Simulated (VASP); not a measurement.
A cell of C (diamond) near equilibrium:

```
CELL_PARAMETERS angstrom
      0.00000     1.78672     1.78672
      1.78672     0.00000     1.78672
      1.78672     1.78672     0.00000
ATOMIC_POSITIONS crystal
  C  0.00000 0.00000 0.00000
  C  0.25000 0.25000 0.25000
```

Level of theory: PBE GGA, VASP's PBE PAW potentials (set 64) (plane waves; VASP).

| run | ΔE (meV/atom) | σxx | σyy | σzz | largest shear component, with its sign (GPa) | largest force (eV/Å) | gap (eV) |
|---|---|---|---|---|---|---|---|
| as it is | 0.0 | -0.68 | -0.68 | -0.68 | 0.00 | 0.000 | 4.14 |
| after one change | 2.2 | -0.67 | -0.53 | -0.53 | 8.38 | 0.000 | 4.10 |
Stress is in GPa, positive when the cell is compressed; gaps are those on the k-mesh, and 0.00 means metallic.

**Question.** Which change was made?
(A) atom 1 (C) moved by -0.075 Å along x
(B) shear strain γ_yz = -1.5 % with the ions relaxed
(C) uniaxial strain of -1.0 % along x
(D) uniaxial strain of +2.0 % along y

**Answer.** B, shear strain γ_yz = -1.5 % with the ions relaxed

The compound is C in the diamond structure.
